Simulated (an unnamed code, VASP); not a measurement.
## Cross-check of BP between VASP and the unnamed code

Aim: how closely do two programs agree when they are given the same cell, functional and k mesh? The cell is taken from a series of runs on this material, whose earlier steps may have relaxed, scaled, displaced or heated it; both programs get it as it stands.

Program: the unnamed code. Level of theory: plane waves, with VASP 6.6.1 beside it; LDA. Results are calculated unless marked as measured.

**1. Set-up**

The cell holds 2 atoms: 1 B and 1 P. Its edges and angles: a = 3.179 Å, b = 3.227 Å, c = 23.800 Å, α = 90.0°, β = 90.0°, γ = 119.5°. Vacuum lies along c.

**2. The unnamed code: zone-centre phonons, LDA, pair 1**

The unnamed code runs on its PAW soft_1 files.

Second derivatives magnify differences that forces hide, and they need a tight electronic threshold.

The input, input.yaml:

```yaml
crystal:
  lattice:
    - [3.1790750675, 0.0, 0.0]
    - [-1.5895375337, 2.8082229644, 0.0]
    - [0.0, 0.0, 23.8]
  atoms:
    - { symbol: B, position: [0.3341124193, 0.6682248386, 0.4201680672] }
    - { symbol: P, position: [0.6658875807, 0.3317751614, 0.4201680672] }
  periodic: [true, true, false]
kpoints:
  mp_grid: { grid: [12, 12, 1] }
hamiltonian:
  xc: lda
  pseudopotentials: { kind: paw, paw: { folder: soft_1 }, xc_functional: pbe }
scf:
  occupations: { method: fixed }
output:
  eigenvalues: true
phonons:
  method: dfpt
```

Run with:

```
> dft run input.yaml --threads 4 --pin off --max-ram 16384MiB --backend cpu --events-out ev --progress --plain --runs-dir out
```

Numbers of over 12 decimals in the logs are rounded to 6 here.

Log:

```text
Warning: crystal.symmetry: narrowed to the stabiliser of the run's FFT grids — unitary ops 4 → 2. A phonons.method: dfpt run fills in the rows of the dynamical matrix that it does not solve by its symmetry operations, which is exact only for operations that map its FFT grids onto themselves: filled in by any other, the frequencies could depend on the order in which like atoms are typed, or, by more than the grids' own error, on where the crystal sits among the grids' points. Excluded: 2 operations. The run can therefore solve more perturbations, solve them on more k-points, or both, and cost more. [rest of the remark cut]
Engine: dft, aarch64-unknown-linux-gnu
Pseudopotentials: kind: paw
Pseudopotential: B, paw, valence charge 3, recommended cutoff 420 eV (normal), soft_1/B.paw
Pseudopotential: P, paw, valence charge 5, recommended cutoff 420 eV (normal), soft_1/P.paw
Functional definition: SPW92
  exchange = slater_x
  correlation = pw_c
Crystal: 2 atoms, lattice volume = 212.476 Å³
Basis set: ecut = 420 eV, 4199 PW (Γ), exchange–correlation on 48×48×320 points (8 copies of the dense FFT grid, shifted against one another)
Bands: 8, of which v1, the nominal top of the filled ones, is band 4 counted from 1 (3 counted from 0)
Symmetry: 4 space group operations
k-points: 43 of 144 (irreducible under 2 space group operations, time reversal used)
Non-local potential: B, projectors of the file, l = 0: 2, l = 1: 2, l = 2: 1
Non-local potential: P, projectors of the file, l = 0: 2, l = 1: 2, l = 2: 1
PAW form: soft (Blöchl's): semilocal exchange-correlation on the pseudo side does not see the compensation charge
PAW frozen core: B, regenerated for the run's functional, and the local potential with it (the file was generated under x = pbe(κ = 0.804, μ = 0.219515), c = pbe(β = 0.066725))
PAW frozen core: P, regenerated for the run's functional, and the local potential with it (the file was generated under x = pbe(κ = 0.804, μ = 0.219515), c = pbe(β = 0.066725))
PAW one-centre angular grid: B, 110 points (default); XC on 64 Gauss nodes
PAW one-centre angular grid: P, 110 points (default); XC on 64 Gauss nodes
Initial density: superposition of atomic densities (neutral atoms: chi_scale 0, normalization atom)
Initial wavefunctions: pseudopotential atomic-orbital guess
Functional: x = slater, c = lda
SCF iter   1: F=—  HF=-876.453123 eV  |F-HF|=—  |Δ(HF+E_count)|=         —  Δρ=3.10e-2  dr2=2.50e0  ethr=3.10e-3  ⟨swp⟩=7.8  Hψ=3240  notcnv=0  defer=82
preconditioner: auto → none  [insulator: Δε(μ)=0.131 eV  Ē_g=11.932 eV  n_scr=10 (ndim 8)  ℏωp=7.2 eV  f_vac=0.770  ε∞_Penn≈1.4]
SCF iter   2: F=—  HF=-875.663369 eV  |F-HF|=—  |Δ(HF+E_count)|=   7.90e-1  Δρ=1.23e-2  dr2=3.03e-1  ethr=3.10e-3  ⟨swp⟩=4.8  Hψ=1306  notcnv=0  defer=80
SCF iter   3: F=—  HF=-875.578396 eV  |F-HF|=—  |Δ(HF+E_count)|=   8.50e-2  Δρ=4.75e-3  dr2=2.98e-2  ethr=3.10e-3  ⟨swp⟩=2.4  Hψ=813  notcnv=0  defer=82
SCF iter   4: F=—  HF=-875.571696 eV  |F-HF|=—  |Δ(HF+E_count)|=   6.70e-3  Δρ=2.12e-3  dr2=6.21e-3  ethr=3.72e-4  ⟨swp⟩=2.6  Hψ=590  notcnv=0  defer=85
SCF iter   5: F=—  HF=-875.570323 eV  |F-HF|=—  |Δ(HF+E_count)|=   1.37e-3  Δρ=3.17e-4  dr2=1.14e-4  ethr=7.76e-5  ⟨swp⟩=2.7  Hψ=621  notcnv=0  defer=86
SCF iter   6: F=—  HF=-875.570275 eV  |F-HF|=—  |Δ(HF+E_count)|=   4.75e-5  Δρ=9.70e-5  dr2=1.92e-5  ethr=1.43e-6  ⟨swp⟩=3.0  Hψ=689  notcnv=0  defer=86
SCF iter   7: F=—  HF=-875.570269 eV  |F-HF|=—  |Δ(HF+E_count)|=   6.42e-6  Δρ=1.34e-5  dr2=4.64e-7  ethr=2.40e-7  ⟨swp⟩=2.7  Hψ=545  notcnv=0  defer=86
SCF iter   8: F=—  HF=-875.570262 eV  |F-HF|=—  |Δ(HF+E_count)|=   6.83e-6  Δρ=9.60e-7  dr2=3.07e-9  ethr=5.80e-9  ⟨swp⟩=3.0  Hψ=628  notcnv=0  defer=86
SCF iter   9: F=—  HF=-875.570262 eV  |F-HF|=—  |Δ(HF+E_count)|=   1.31e-9  Δρ=4.14e-7  dr2=4.23e-10  ethr=3.84e-11  ⟨swp⟩=3.6  Hψ=683  notcnv=0  defer=86
SCF iter  10: F=-875.570262 eV  HF=-875.570262 eV  |F-HF|=9.89e-12  |Δ(HF+E_count)|=  1.02e-10  Δρ=8.65e-8  dr2=1.80e-11  ethr=1.25e-12  ⟨swp⟩=18.5  Hψ=4228  notcnv=0
SCF 1 converged in 10 iterations: F = -875.570262 eV  dr2 = 1.80e-11
  greatest PAW one-centre occupation: 0.763 electrons in one spin orbital (limit 2), on the P atom at site 1 (counted from 0), in its partial waves of l = 0
DFPT response loops at Γ: preconditioner auto → none (the input reference at scf.mixing.eps_inf says where Resta's filter doesn't serve); β = 0.50; Broyden in place of MSR1
SCF converged after 10 iterations
Free energy (F): -875.570262 eV
Harris-Foulkes:  -875.570262 eV  (|F-HF|=9.89e-12)
Internal energy: -875.570262 eV  (E = F + TS)
E sigma→0 (E₀):  -875.570262 eV
Fermi energy:    -5.317505 eV
--- Per-component energies (eV) ---
  E_band       = -90.608394
  E_kinetic    = 117.609521
  E_local      = -3529.262336  (includes V_loc(G=0)·N_el)
  E_nonlocal   = 42.454122
  E_hartree    = 1694.203211
  E_xc         = -103.861549
  E_vxc        = -98.472133  (∫ρ·V_xc dr)
  E_paw        = -601.470071  (= ΣΔE_a)
  E_vpaw       = -11.344033  (= ΣTr[D̂ρ^β])
  E_aug_tail   = 0.000008  (compensation charges beyond the density's cutoff)
  E_ewald      = 1504.593647
  E_core_change = 0.163186  (= ΣΔE_core)
  E_smearing   = -0.000000  (= −TS)
  E_closure    = -0.000000  (closes the sum)
  Σ components = -875.570262   (vs F -875.570262, Δ=0.00e0)
--- Band table (eV; the first three rows and the last of 43) ---
  k-point 0: bands = ["-18.9526", "-9.5028", "-7.0933", "-6.8861", "-1.5630 (-1.5631°)", "-0.8437 (-0.8437°)", "-0.6254", "-0.2483"]
  k-point 1: bands = ["-18.8501", "-9.3901", "-7.6283", "-7.0809", "-1.4481 (-1.4481°)", "-0.9007 (-0.9007°)", "-0.2126", "-0.1196"]
  k-point 2: bands = ["-18.5457", "-9.0546", "-8.8790", "-7.5333", "-1.3038 (-1.3038°)", "-0.9676 (-0.9677°)", "0.2611", "0.8882"]
  k-point 42: bands = ["-16.3361", "-12.4897", "-10.7323", "-6.5693", "-3.1285", "0.5874", "1.6485", "1.7203"]
  ° read free of the cell's end (the report's vacuum.weakly_bound_levels)
--- Phonons (Γ-DFPT): 6 representative perturbations + reference, on 43 of 144 k-points (Σ response iterations 21) ---
  ASR residual: 1.800e-4 → 0.000e0 eV/Å²; symmetrization residual: 6.775e-7 eV/Å²
  The last average, over the group as it would stand without the narrowing to the FFT grids, took up to 1.668e-7 eV/Å² of the zone centre's force constants
  ASR residual per site (eV/Å²): 1.80e-4 1.18e-4
  Γ frequencies (cm⁻¹): 0.00 0.00 0.00 325.99 938.95 950.74
  non-analytic LO–TO correction: not included (Born effective charges unavailable; polar crystals: no LO–TO splitting at Γ)
```

Wall time 11 s (4 threads of Arm Neoverse V1, shared host); peak memory 0.55 GiB.

The column dr2 measures how far the density is from self-consistency, as an energy; F and HF (Harris–Foulkes) agree once it is small.

(Part 1 of 3 ends here.)

[Lines on the potential files, build, host, timing and source positions are cut from VASP's logs without a mark.]

[Logs are printed without paths, hosts, clocks, repeated set-up lines and the standing remarks that a program may print on its own settings, such as how far it seeks lower states.]

[Hosts, paths, dates, database ids (printed as entryN), source tags and the programs' standing remarks are cut or masked in the printed files.]

[VASP runs that did not converge can be left out without a line of their own.]
